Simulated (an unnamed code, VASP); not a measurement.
**WSe2: VASP beside the unnamed code**

Aim: how closely do two programs agree when they are given the same cell, functional and k mesh? The cell is generated by rule, not measured, and may not be a known phase. Of the first pair: The structure shown is the start of the unnamed-code relaxation below; VASP solves that cell, so the two are compared at the walk's first step.

Program: the unnamed code. Level of theory: plane waves, with VASP 6.6.1 beside it; r2SCAN with D3(BJ). Results are calculated unless marked as measured.

## Step 1: Starting point

It takes space group R3m (No. 160, trigonal). Conventional cell: a = 3.300 Å, b = 3.300 Å, c = 19.500 Å, α = 90.00°, β = 90.00°, γ = 120.00°. Se has 3 W at 2.54 Å nearest. Nearest to Se lie 3 W at 2.54 Å. Nearest to W lie 6 Se at 2.54 Å. Farther neighbours and most contacts between anions are not listed.

## Step 2: unnamed code: relaxation, r2SCAN with D3(BJ)

The unnamed code runs on its default PAW (the set named soft_2) files.

The two programs are compared at the cell with which this relaxation starts, whose forces are those of its first step.

File input.yaml:

```yaml
crystal:
  lattice:
    - [3.3, 0.0, 0.0]
    - [-1.65, 2.8578838325, 0.0]
    - [0.0, 0.0, 19.5]
  atoms:
    - { symbol: Se, position: [0.3333333333, 0.6666666667, 0.0] }
    - { symbol: W, position: [0.0, 0.0, 0.0861538462] }
    - { symbol: Se, position: [0.3333333333, 0.6666666667, 0.1723076923] }
    - { symbol: Se, position: [0.0, 0.0, 0.3333333333] }
    - { symbol: W, position: [0.6666666667, 0.3333333333, 0.4194871795] }
    - { symbol: Se, position: [0.0, 0.0, 0.5056410256] }
    - { symbol: Se, position: [0.6666666667, 0.3333333333, 0.6666666667] }
    - { symbol: W, position: [0.3333333333, 0.6666666667, 0.7528205128] }
    - { symbol: Se, position: [0.6666666667, 0.3333333333, 0.838974359] }
kpoints:
  mp_grid: { grid: [8, 8, 2] }
scf:
  occupations: { method: fixed }
  max_iter: 120
hamiltonian:
  xc: r2scan
  dispersion: d3bj
output: {}
relax:
  f_tol: 0.01
  max_steps: 40
  cell: { fix: [a, b, angles] }
```

The run is started by

```sh
dft run input.yaml --threads 4 --pin off --max-ram 10240MiB --backend cpu --events-out ev --progress --plain --runs-dir out
```

Numbers of over 12 decimals in the logs are rounded to 6 here.

Output:

```text
Warning: the engine holds no damping parameters fitted to this dispersion correction and functional, so the run takes those fitted to r2scan beside the three-body term, which d3bj leaves out (hamiltonian.dispersion, under Limitations)
Engine: dft, x86_64-unknown-linux-gnu
Pseudopotentials: kind: paw
Pseudopotential: Se, paw, valence charge 16, recommended cutoff 500 eV (meta_gga), Se.paw
Pseudopotential: W, paw, valence charge 14, recommended cutoff 500 eV (meta_gga), W.paw
Functional definition: r2SCAN
  parameter k0 = 0.174
  parameter k1 = 0.065
  parameter a1 = 4.9479
  exchange = r2scan_x(k0 = k0, k1 = k1, a1 = a1)
  correlation = r2scan_c
Crystal: 9 atoms, lattice volume = 183.905 Å³
Basis set: ecut = 500 eV, 4583 PW (Γ), exchange–correlation on 100×100×576 points (64 copies of the dense FFT grid, shifted against one another)
Bands: 83, of which v1, the nominal top of the filled ones, is band 69 counted from 1 (68 counted from 0)
Symmetry: 18 space group operations
Space group: R3m (ITA 160), of the structure as read, at distance tolerance 5.7e-5 Å
k-points: 20 of 128 (time reversal used)
Non-local potential: Se, projectors of the file, l = 0: 2, l = 1: 2, l = 2: 3, l = 3: 1
Non-local potential: W, projectors of the file, l = 0: 3, l = 1: 2, l = 2: 2, l = 3: 1
PAW form: soft (Blöchl's): semilocal exchange-correlation on the pseudo side does not see the compensation charge
PAW frozen core: Se, regenerated for the run's functional (the file was generated under x = pbe(κ = 0.804, μ = 0.219515), c = pbe(β = 0.066725))
PAW frozen core: W, regenerated for the run's functional (the file was generated under x = pbe(κ = 0.804, μ = 0.219515), c = pbe(β = 0.066725))
PAW one-centre angular grid: Se, 590 points (default); XC on 160 Gauss nodes
PAW one-centre angular grid: W, 590 points (default); XC on 160 Gauss nodes
Initial density: superposition of atomic densities (neutral atoms: chi_scale 0, normalization atom), corrected by the library's trained network
Initial wavefunctions: pseudopotential atomic-orbital guess
Functional: x = r2scan, c = r2scan; τ floored in thin density (d = 2e-4 eV/Å³)
SCF iter   1: F=—  HF=-64067.842523 eV  |F-HF|=—  |Δ(HF+E_count)|=         —  Δρ=5.98e-3  dr2=6.83e-2  dr2_τ=1.25e-1  ethr=1.77e-3  ⟨swp⟩=4.9  Hψ=4956  notcnv=0  defer=210
preconditioner: auto → Resta (q_TF=auto, 2.601 Å⁻¹)  ε∞=5.8  [insulator: Δε(μ)=1.230 eV  Ē_g=9.217 eV  n_scr=70 (ndim 8)  ℏωp=20.1 eV  f_vac=0.043  ε∞_Penn≈5.8]
SCF iter   2: F=—  HF=-64068.022268 eV  |F-HF|=—  |Δ(HF+E_count)|=   1.80e-1  Δρ=3.86e-3  dr2=1.33e-2  dr2_τ=2.30e-3  ethr=4.95e-5  ⟨swp⟩=2.8  Hψ=3181  notcnv=0  defer=230
SCF iter   3: F=—  HF=-64068.034288 eV  |F-HF|=—  |Δ(HF+E_count)|=   1.20e-2  Δρ=1.67e-3  dr2=3.16e-3  dr2_τ=2.31e-4  ethr=9.67e-6  ⟨swp⟩=2.0  Hψ=2009  notcnv=0  defer=234
SCF iter   4: F=—  HF=-64068.036895 eV  |F-HF|=—  |Δ(HF+E_count)|=   2.61e-3  Δρ=2.40e-4  dr2=1.88e-4  dr2_τ=1.00e-5  ethr=2.29e-6  ⟨swp⟩=2.0  Hψ=2309  notcnv=0  defer=234
SCF iter   5: F=—  HF=-64068.036894 eV  |F-HF|=—  |Δ(HF+E_count)|=   1.03e-6  Δρ=9.19e-5  dr2=2.52e-5  dr2_τ=2.22e-6  ethr=1.36e-7  ⟨swp⟩=2.0  Hψ=1948  notcnv=0  defer=165
SCF iter   6: F=—  HF=-64068.037044 eV  |F-HF|=—  |Δ(HF+E_count)|=   1.51e-4  Δρ=4.03e-5  dr2=5.19e-6  dr2_τ=1.06e-7  ethr=1.83e-8  ⟨swp⟩=2.0  Hψ=1935  notcnv=0  defer=117
SCF iter   7: F=—  HF=-64068.037046 eV  |F-HF|=—  |Δ(HF+E_count)|=   1.66e-6  Δρ=7.68e-6  dr2=1.17e-7  dr2_τ=9.20e-9  ethr=3.76e-9  ⟨swp⟩=2.0  Hψ=2083  notcnv=0  defer=117
SCF iter   8: F=-64068.037046 eV  HF=-64068.037046 eV  |F-HF|=1.47e-8  |Δ(HF+E_count)|=   9.45e-8  Δρ=1.88e-6  dr2=9.60e-9  dr2_τ=4.95e-10  ethr=7.25e-11  ⟨swp⟩=4.5  Hψ=5423  notcnv=0
SCF 1 converged in 8 iterations: F = -64068.037046 eV  dr2 = 9.60e-9
  greatest PAW one-centre occupation: 1.000 electrons in one spin orbital (limit 2), on the Se atom at site 8 (counted from 0), in its partial waves of l = 2
relax step   1: F+E_penalty+E_count = -64068.03704620 eV  Δ(F+E_penalty+E_count) = +0.000e0 eV  max|allowed force component| = 3.585e-1 eV/Å  Δτ_max = 0.0000 Å  P = -1.432 GPa  Ω = 183.905 Å³  fix = [a, b, alpha, beta, gamma]  reactions: a -0.926, b -0.926 GPa  (8 SCF iters, dr2 threshold 1.00e-7 eV, accepted)
[...]
relax step   3: F+E_penalty+E_count = -64068.05732059 eV  Δ(F+E_penalty+E_count) = -2.027e-2 eV  max|allowed force component| = 1.909e-2 eV/Å  Δτ_max = 0.0265 Å  P = -0.089 GPa  Ω = 184.982 Å³  energy of the carried Pulay correction = -2.150e-4 eV  fix = [a, b, alpha, beta, gamma]  reactions: a -0.069, b -0.069 GPa  (10 SCF iters, accepted)
[...]
relax step   4: F+E_penalty+E_count = -64068.05736710 eV  Δ(F+E_penalty+E_count) = -4.650e-5 eV  max|allowed force component| = 1.878e-4 eV/Å  Δτ_max = 0.0014 Å  P = -0.013 GPa  Ω = 185.035 Å³  energy of the carried Pulay correction = -2.255e-4 eV  fix = [a, b, alpha, beta, gamma]  reactions: a -0.020, b -0.020 GPa  (4 SCF iters, dr2 threshold 4.23e-8 eV, accepted)
[...]
relax step   5: F+E_penalty+E_count = -64068.05756773 eV  Δ(F+E_penalty+E_count) = -2.006e-4 eV  max|allowed force component| = 1.995e-4 eV/Å  Δτ_max = 0.0000 Å  P = -0.013 GPa  Ω = 185.035 Å³  fix = [a, b, alpha, beta, gamma]  reactions: a -0.020, b -0.020 GPa  stress off target by 1.57e-3 GPa on what of the cell is left free  SCF on the basis re-selected at this cell (its energy is not comparable with the rows above)  (6 SCF iters)
basis re-selected at this cell: Δ(F+E_penalty+E_count) = -2.006e-4 eV, ΔP = +0.000 GPa vs the last step (what re-selecting the basis moved, of the pressure what is left beyond the Pulay correction that the steps carried, after the strain that the cell walked since its last selection, with what the two solves' SCF thresholds leave and, on support functions, any second-order correction that the steps lacked; it is no m [...]
SCF converged after 6 iterations
Free energy (F): -64068.057568 eV
Harris-Foulkes:  -64068.057568 eV  (|F-HF|=6.55e-11)
Internal energy: -64068.057568 eV  (E = F + TS)
E sigma→0 (E₀):  -64068.057568 eV
Fermi energy:    12.556006 eV
--- Per-component energies (eV) ---
  E_band       = -2686.048168
  E_kinetic    = 2072.429783
  E_local      = -17525.623638  (includes V_loc(G=0)·N_el)
  E_nonlocal   = -3564.826333
  E_hartree    = 8420.184600
  E_xc         = -1340.261519
  E_vxc        = -1418.637778  (∫ρ·V_xc dr)
  E_paw        = -37331.121122  (= ΣΔE_a)
  E_vpaw       = 838.966599  (= ΣTr[D̂ρ^β])
  E_aug_tail   = -0.001428  (compensation charges beyond the density's cutoff)
  E_vtau       = 71.275270  (kinetic-family band-sum trace: ∫τ·v_τ [+ j·A + Jᵃ·Aᵃ] dr)
  E_ewald      = -14784.533462
  E_disp       = -1.951982  (pairwise vdW)
  E_core_change = -12.352468  (= ΣΔE_core)
  E_smearing   = -0.000000  (= −TS)
  E_closure    = 0.000000  (closes the sum)
  Σ components = -64068.057568   (vs F -64068.057568, Δ=0.00e0)
--- Forces (eV/Å), atoms counted from 1 ---
  atom   1  Se    -0.00000000    -0.00000000     0.00020068
  atom   2  W      0.00000000     0.00000000    -0.00000851
  atom   3  Se     0.00000000    -0.00000000    -0.00018857
  atom   4  Se    -0.00000000    -0.00000000     0.00020068
  atom   5  W     -0.00000000     0.00000000    -0.00000851
  atom   6  Se     0.00000000    -0.00000000    -0.00018857
  atom   7  Se    -0.00000000    -0.00000000     0.00020068
  atom   8  W     -0.00000000     0.00000000    -0.00000851
  atom   9  Se     0.00000000    -0.00000000    -0.00018857
  max |Σ_I F_I| component: 1.08e-5 eV/Å
--- Stress (GPa, compression-positive) ---
       -0.019715      -0.000000       0.000000
        0.000000      -0.019715      -0.000000
        0.000000      -0.000000       0.001573
  P = ⅓ Tr σ = -0.0126 GPa (-0.126 kbar)
--- Relaxed structure (4 steps of the walk, 3 accepted, 1 SCFs on fresh bases) ---
  F+E_penalty+E_count = -64068.05756773 eV   max|allowed force component| = 1.995e-4 eV/Å   (the final SCF, on the basis selected at the relaxed cell)
  cell:  # Å, volume = 185.0347 Å³
    - [3.300000, 0, 0]
    - [-1.650000, 2.857884, 0]
    - [0, 0, 19.619808]
  atoms:
    - { symbol: Se, position: [0.333333, 0.666667, 0.00143195] }
    - { symbol: W, position: [0, 0, 0.086135] }
    - { symbol: Se, position: [0.333333, 0.666667, 0.170895] }
    - { symbol: Se, position: [-6.262798072427847e-19, 0, 0.334765] }
    - { symbol: W, position: [0.666667, 0.333333, 0.419468] }
    - { symbol: Se, position: [6.179459167318116e-19, 0, 0.504228] }
    - { symbol: Se, position: [0.666667, 0.333333, 0.668099] }
    - { symbol: W, position: [0.333333, 0.666667, 0.752801] }
    - { symbol: Se, position: [0.666667, 0.333333, 0.837561] }
```

The job ended after 32 s (4 threads of Intel Xeon Platinum 8488C (Sapphire Rapids), shared host; peak memory 1.2 GiB).

The column dr2 measures how far the density is from self-consistency, as an energy; F and HF (Harris–Foulkes) agree once it is small.

## Step 3: VASP: single point, r2SCAN with D3(BJ), start cell, pair 1

The same cell, functional and mesh now go to VASP, with its own data sets.

Lines of VASP's logs that name or quote its potential files are left out.

File INCAR:

```
SYSTEM = WSe2
PREC = Accurate
ENCUT = 580
EDIFF = 1E-06
NELM = 120
ISMEAR = 0
SIGMA = 0.01
LREAL = .FALSE.
ALGO = Normal
METAGGA = R2SCAN
IVDW = 12
VDW_S6 = 1
VDW_S8 = 0.78981345
VDW_A1 = 0.49484001
VDW_A2 = 5.73083694
LASPH = .TRUE.
NBANDS = 36
LORBIT = 11
LWAVE = .FALSE.
LCHARG = .FALSE.
ISIF = 2
GGA_COMPAT = .FALSE.
EFERMI = MIDGAP
LMIXTAU = .TRUE.
KPAR = 2
```

File POSCAR:

```
WSe2
1.0
    3.3000000000      0.0000000000      0.0000000000
   -1.6500000000      2.8578840000      0.0000000000
    0.0000000000      0.0000000000     19.5000000000
Se W
6 3
Direct
    0.3333333333      0.6666666667      0.0000000000
    0.3333333333      0.6666666667      0.1723076923
    0.0000000000      0.0000000000      0.3333333333
    0.0000000000      0.0000000000      0.5056410256
    0.6666666667      0.3333333333      0.6666666667
    0.6666666667      0.3333333333      0.8389743590
    0.0000000000      0.0000000000      0.0861538462
    0.6666666667      0.3333333333      0.4194871795
    0.3333333333      0.6666666667      0.7528205128
```

File KPOINTS:

```
Automatic mesh
0
Gamma
8 8 2
0 0 0
```

The projector-augmented-wave data sets are Se and W (PBE family, release 64).

The run is started by

```sh
mpirun -np 2 vasp_std
```

Output:

```text
[banner, memory and clock lines left out]
running    2 mpi-ranks, on    1 nodes
 distrk:  each k-point on    1 cores,    2 groups
 distr:  one band on    1 cores,    1 groups

 POSCAR found type information on POSCAR SeW
 POSCAR found :  2 types and       9 ions
|                                                                             |
|               ----> ADVICE to this user running VASP <----                  |
|                                                                             |
|     You enforced a specific xc type in the INCAR file but a different       |
|     [... a line on the potential file left out ...]
|     I HOPE YOU KNOW WHAT YOU ARE DOING!                                     |
|                                                                             |

 LDA part: xc-table for (None), standard interpolation
 POSCAR, INCAR and KPOINTS ok, starting setup
 FFT: planning ... GRIDC
 FFT: planning ... GRID_SOFT
 FFT: planning ... GRID
 WAVECAR not read
 entering main loop
       N       E                     dE             d eps       ncg     rms          rms(c)
DAV:   1     0.131217391169E+03    0.13122E+03   -0.25673E+04  1440   0.148E+03
DAV:   2    -0.223626676312E+03   -0.35484E+03   -0.34124E+03  1912   0.294E+02
DAV:   3    -0.252648745033E+03   -0.29022E+02   -0.28596E+02  1804   0.792E+01
DAV:   4    -0.253495672964E+03   -0.84693E+00   -0.84141E+00  2040   0.141E+01
DAV:   5    -0.253513491531E+03   -0.17819E-01   -0.17752E-01  1916   0.190E+00    0.342E+01
DAV:   6    -0.254594517614E+03   -0.10810E+01   -0.14918E+01  2036   0.151E+01    0.149E+01
DAV:   7    -0.250714786945E+03    0.38797E+01   -0.97966E+00  2012   0.141E+01    0.109E+01
DAV:   8    -0.249646466752E+03    0.10683E+01   -0.16048E+00  2052   0.683E+00    0.998E-01
DAV:   9    -0.249876526893E+03   -0.23006E+00   -0.21395E-01  1932   0.243E+00    0.114E+00
DAV:  10    -0.249415097223E+03    0.46143E+00   -0.21040E-02  1776   0.944E-01    0.105E+00
DAV:  11    -0.248972616648E+03    0.44248E+00   -0.22798E-02  1704   0.912E-01    0.134E+00
DAV:  12    -0.246458257729E+03    0.25144E+01   -0.26190E-01  1504   0.331E+00    0.421E-01
DAV:  13    -0.246120465156E+03    0.33779E+00   -0.13624E-02  1772   0.745E-01    0.420E-01
DAV:  14    -0.246051370960E+03    0.69094E-01   -0.11947E-03  1872   0.213E-01    0.423E-01
[...]
DAV:  41    -0.245594455118E+03    0.14704E-04   -0.33803E-05  1752   0.366E-02    0.496E-02
DAV:  42    -0.245594472959E+03   -0.17840E-04   -0.12764E-05  1576   0.266E-02    0.276E-02
DAV:  43    -0.245594469007E+03    0.39516E-05   -0.36355E-06  1456   0.107E-02    0.236E-02
DAV:  44    -0.245594457413E+03    0.11594E-04   -0.24784E-05  1892   0.330E-02    0.136E-02
DAV:  45    -0.245594466194E+03   -0.87804E-05   -0.32583E-06  1344   0.113E-02    0.104E-02
DAV:  46    -0.245594469309E+03   -0.31159E-05   -0.59576E-07   780   0.442E-03    0.952E-03
DAV:  47    -0.245594471309E+03   -0.19995E-05   -0.13673E-06   920   0.632E-03    0.798E-03
DAV:  48    -0.245594471034E+03    0.27551E-06   -0.29668E-07   800   0.265E-03
   1 F= -.24755893E+03 E0= -.24755893E+03  d E =0.000000E+00
```

From OUTCAR (step 3):

```text
ion  position               nearest neighbor table
   1  0.333  0.667  0.000-   7 2.54   7 2.54   7 2.54
   2  0.333  0.667  0.172-   7 2.54   7 2.54   7 2.54
   3  0.000  0.000  0.333-   8 2.54   8 2.54   8 2.54
   4  0.000  0.000  0.506-   8 2.54   8 2.54   8 2.54
   5  0.667  0.333  0.667-   9 2.54   9 2.54   9 2.54
   6  0.667  0.333  0.839-   9 2.54   9 2.54   9 2.54
   7  0.000  0.000  0.086-   2 2.54   2 2.54   1 2.54   1 2.54   2 2.54   1 2.54
   8  0.667  0.333  0.419-   4 2.54   4 2.54   3 2.54   3 2.54   4 2.54   3 2.54
   9  0.333  0.667  0.753-   5 2.54   5 2.54   6 2.54   6 2.54   5 2.54   6 2.54

  LATTYP: Found a hexagonal cell.
 ALAT       =     3.3000000000
 C/A-ratio  =     5.9090909091

 Subroutine GETGRP returns: Found  6 space group operations
 (whereof  6 operations were pure point group operations)

The static configuration has the point symmetry C_3v.

 Found     20 irreducible k-points:

   k-points           NKPTS =     20   k-points in BZ     NKDIM =     20   number of bands    NBANDS=     36

   dimension x,y,z NGX =    28 NGY =   28 NGZ =  160
   dimension x,y,z NGXF=    56 NGYF=   56 NGZF=  320

   ENCUT  =  580.0 eV  42.63 Ry    6.53 a.u.   6.48  6.48 38.29*2*pi/ulx,y,z

   NELECT =      54.0000    total number of electrons

 k-points in reciprocal lattice and weights: Automatic mesh
   0.00000000  0.00000000  0.00000000       0.008
   0.12500000  0.00000000  0.00000000       0.047
   0.25000000  0.00000000  0.00000000       0.047
   0.37500000  0.00000000  0.00000000       0.047
   0.50000000  0.00000000  0.00000000       0.023
   0.12500000  0.12500000  0.00000000       0.047
   0.25000000  0.12500000  0.00000000       0.094
   0.37500000  0.12500000  0.00000000       0.094
   0.25000000  0.25000000  0.00000000       0.047
[...]
0.25000000  0.25000000  0.50000000       0.047
   0.37500000  0.25000000  0.50000000       0.047

 average (electrostatic) potential at core
       1 -57.8214       2 -57.8246       3 -57.8214       4 -57.8246       5 -57.8214
       6 -57.8246       7 -46.6506       8 -46.6506       9 -46.6506

 E-fermi :   5.6572

 k-point     1 :       0.0000    0.0000    0.0000
  band No.  band energies     occupation
    ...
     23       3.4192      2.00000
     24       3.8696      2.00000
     25       3.9198      2.00000
     26       4.9426      2.00000
     27       4.9426      2.00000
     28       7.7292      0.00000
     29       7.7292      0.00000
     30       7.7897      0.00000
     31       7.7897      0.00000
     32       7.7897      0.00000
    ...

 k-point     2 :       0.1250    0.0000    0.0000
  band No.  band energies     occupation
    ...
     23       3.3066      2.00000
     24       3.9324      2.00000
     25       4.0560      2.00000
     26       4.6077      2.00000
     27       4.6178      2.00000
     28       7.1310      0.00000
     29       7.3428      0.00000
     30       7.4226      0.00000
     31       7.5358      0.00000
     32       7.5930      0.00000
    ...

 k-point     3 :       0.2500    0.0000    0.0000
  band No.  band energies     occupation
    ...
     23       3.0572      2.00000
     24       3.4267      2.00000
     25       3.6881      2.00000
     26       3.7674      2.00000
     27       3.8269      2.00000
     28       6.4581      0.00000
     29       7.0212      0.00000
     30       7.0875      0.00000
     31       7.1008      0.00000
     32       7.2523      0.00000
    ...

 Edisp (eV)   -1.96446

  Total      -1.78184    -1.78184    -3.52467     0.00000     0.00000     0.00000
  in kB     -15.52335   -15.52335   -30.70686     0.00000     0.00000     0.00000
  external pressure =      -20.58 kB  Pullay stress =        0.00 kB

  energy-cutoff  :      580.00
  volume of cell :      183.90
      direct lattice vectors                 reciprocal lattice vectors
     3.300000000  0.000000000  0.000000000     0.303030303  0.174954617  0.000000000
    -1.650000000  2.857884000  0.000000000     0.000000000  0.349909234  0.000000000
     0.000000000  0.000000000 19.500000000     0.000000000  0.000000000  0.051282051

 POSITION                                       TOTAL-FORCE (eV/Angst)
 -----------------------------------------------------------------------------------
     -0.00000      1.90526      0.00000         0.000000     -0.000000      0.423424
     -0.00000      1.90526      3.36000        -0.000000     -0.000000     -0.401414
      0.00000      0.00000      6.50000         0.000000      0.000000      0.423424
      0.00000      0.00000      9.86000        -0.000000     -0.000000     -0.401414
      1.65000      0.95263     13.00000         0.000000      0.000000      0.423424
      1.65000      0.95263     16.36000        -0.000000     -0.000000     -0.401414
      0.00000      0.00000      1.68000         0.000000      0.000000     -0.022010
      1.65000      0.95263      8.18000         0.000000     -0.000000     -0.022010
     -0.00000      1.90526     14.68000         0.000000      0.000000     -0.022010
 -----------------------------------------------------------------------------------
    total drift:                                0.000000     -0.000001      0.000286

  FREE ENERGIE OF THE ION-ELECTRON SYSTEM (eV)
  ---------------------------------------------------
  free  energy   TOTEN  =      -247.5589279487 eV

  energy  without entropy=     -247.5589279487  energy(sigma->0) =     -247.55892795

 total charge
# of ion       s       p       d       tot
------------------------------------------
    1        1.476   2.390   0.069   3.935
    2        1.476   2.390   0.069   3.935
    3        1.476   2.390   0.069   3.935
    4        1.476   2.390   0.069   3.935
    5        1.476   2.390   0.069   3.935
    6        1.476   2.390   0.069   3.935
    7        0.507   0.616   4.161   5.283
    8        0.507   0.616   4.161   5.283
    9        0.507   0.616   4.161   5.283
--------------------------------------------------
tot         10.376  16.188  12.894  39.458

[... 3 further parts left out ...]
```

This run has no spin polarisation, so a moment on W, if there is one, isn't seen. The data set W keeps the semicore shell frozen, which is cheaper and a little less accurate.

(Part 1 of 2 ends here.)

[Lines on the potential files, build, host, timing and source positions are cut from VASP's logs without a mark.]

[Logs are printed without paths, hosts, clocks, repeated set-up lines and the standing remarks that a program may print on its own settings, such as how far it seeks lower states.]

[Hosts, paths, dates, database ids (printed as entryN), source tags and the programs' standing remarks are cut or masked in the printed files.]

[VASP runs that did not converge can be left out without a line of their own.]
